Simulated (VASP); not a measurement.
All values below come from PBEsol GGA, VASP's PBE PAW potentials (set 64) (plane waves; VASP).

VASP ran on this input.

**POSCAR**
```
La(PPd)2
1
   -2.0781061450     2.0781061450     4.9358261102
    2.0781061450    -2.0781061450     4.9358261102
    2.0781061450     2.0781061450    -4.9358261102
La P Pd
1 2 2
Direct
  0.0000000000   0.0000000000   0.0000000000
  0.3857206687   0.3857206687   0.0000000000
  0.6142793313   0.6142793313   0.0000000000
  0.7500000000   0.2500000000   0.5000000000
  0.2500000000   0.7500000000   0.5000000000
```

KPOINTS:
```
K-points
0
gamma
 9 9 9
```

### INCAR
```
PREC=Accurate
EDIFF=1E-6   ! SCF stop (eV)
ISMEAR=1   ! Methfessel-Paxton
ISIF=3   ! ions, shape and volume
GGA=PS   ! PBEsol
LMAXMIX=6
EDIFFG=-0.02   ! ionic stop
LASPH=.True.
ALGO=Normal
LREAL=.False.
LWAVE=.False.
ENCUT=400
LCHARG=.False.
NSW=60
IBRION=2
NELM=100
SYSTEM=La(PPd)2
SIGMA=0.1   ! width (eV)
```

POTCAR, in this order: La P Pd (PBE.64 set). Program: vasp_std.

The run wrote:

### OSZICAR
```
       N       E                     dE             d eps       ncg     rms          rms(c)
DAV:   1     0.285414027448E+03    0.28541E+03   -0.14351E+04  3696   0.187E+03
DAV:   2     0.248176863766E+02   -0.26060E+03   -0.25525E+03  4112   0.334E+02
DAV:   3    -0.282080911129E+02   -0.53026E+02   -0.52328E+02  5960   0.127E+02
DAV:   4    -0.352541210830E+02   -0.70460E+01   -0.67170E+01  6456   0.475E+01
DAV:   5    -0.356314287428E+02   -0.37731E+00   -0.35520E+00  5192   0.878E+00    0.161E+01
DAV:   6    -0.350050296649E+02    0.62640E+00   -0.29927E+01  5752   0.411E+01    0.105E+01
DAV:   7    -0.342428368460E+02    0.76219E+00   -0.51134E+00  5824   0.205E+01    0.563E+00
DAV:   8    -0.342591491673E+02   -0.16312E-01   -0.12138E+00  5880   0.746E+00    0.188E+00
DAV:   9    -0.342045231360E+02    0.54626E-01   -0.31186E-01  5976   0.470E+00    0.537E-01
DAV:  10    -0.342051035167E+02   -0.58038E-03   -0.29930E-02  6088   0.118E+00    0.188E-01
DAV:  11    -0.342053969933E+02   -0.29348E-03   -0.14055E-03  6432   0.236E-01    0.126E-01
DAV:  12    -0.342054272057E+02   -0.30212E-04   -0.33968E-04  5960   0.105E-01    0.789E-02
DAV:  13    -0.342053718489E+02    0.55357E-04   -0.53588E-04  6408   0.194E-01    0.172E-02
DAV:  14    -0.342053780366E+02   -0.61876E-05   -0.52957E-05  5544   0.473E-02    0.959E-03
DAV:  15    -0.342053779614E+02    0.75120E-07   -0.30970E-06  4632   0.165E-02
   1 F= -.34205378E+02 E0= -.34205957E+02  d E =-.342054E+02
       N       E                     dE             d eps       ncg     rms          rms(c)
DAV:   1    -0.342054503361E+02   -0.72300E-04   -0.36055E-03  4496   0.391E-01    0.591E-02
DAV:   2    -0.342054446507E+02    0.56854E-05   -0.53180E-04  5928   0.212E-01    0.288E-02
DAV:   3    -0.342054356107E+02    0.90400E-05   -0.56767E-05  5616   0.656E-02    0.150E-02
DAV:   4    -0.342054334078E+02    0.22029E-05   -0.11810E-05  5248   0.219E-02    0.455E-03
DAV:   5    -0.342054330391E+02    0.36868E-06   -0.86233E-07  3376   0.740E-03
   2 F= -.34205433E+02 E0= -.34206023E+02  d E =-.550777E-04
```

**OUTCAR**
```
------------------------ aborting loop because EDIFF is reached ----------------------------------------
  FORCE on cell =-STRESS in cart. coord.  units (eV):
  Direction    XX          YY          ZZ          XY          YZ          ZX
  --------------------------------------------------------------------------------------
  Total       -0.0205627     -0.0205627      0.0171545      0.0000000      0.0000000      0.0000000
  in kB       -0.3862906     -0.3862906      0.3222631      0.0000000      0.0000000      0.0000000
  external PRESSURE =      -0.1501061 kB  Pullay stress =       0.0000000 kB
  volume of cell :       85.29
      direct lattice vectors                 reciprocal lattice vectors
    -2.078207492  2.078207492  4.936729108     0.000000000  0.240591953  0.101281636
     2.078207492 -2.078207492  4.936729108     0.240591953  0.000000000  0.101281636
     2.078207492  2.078207492 -4.936729108     0.240591953  0.240591953  0.000000000
  FREE ENERGIE OF THE ION-ELECTRON SYSTEM (eV)
  ---------------------------------------------------
  free  energy   TOTEN  =       -34.2054330391 eV

  energy  without entropy=      -34.2072014781  energy(sigma->0) =      -34.20602252

 reached required accuracy - stopping structural energy minimisation
```
(Selected blocks of OUTCAR.)

### CONTCAR
```
La(PPd)2
   1.00000000000000
    -2.0782074919933526    2.0782074919933526    4.9367291078325009
     2.0782074919933526   -2.0782074919933526    4.9367291078325009
     2.0782074919933526    2.0782074919933526   -4.9367291078325009
  La              P               Pd
     1     2     2
Direct
     1.0000000000000000    1.0000000000000000    0.0000000000000000
     0.3858701085830619    0.3858701085830619    1.0000000000000000
     0.6141298914169381    0.6141298914169381    1.0000000000000000
     0.7500000000000000    0.2500000000000000    0.5000000000000000
     0.2500000000000000    0.7500000000000000    0.5000000000000000
```

The structure comes from a computed database's LaPd2P2 entry (I4/mmm); how it stands against other phases isn't given here. This run relaxes it. Symmetry was kept, so distortions that lower it aren't found. The start is the result of an earlier pass. The electron count is odd and the run is not spin-polarised, which forces a metal.
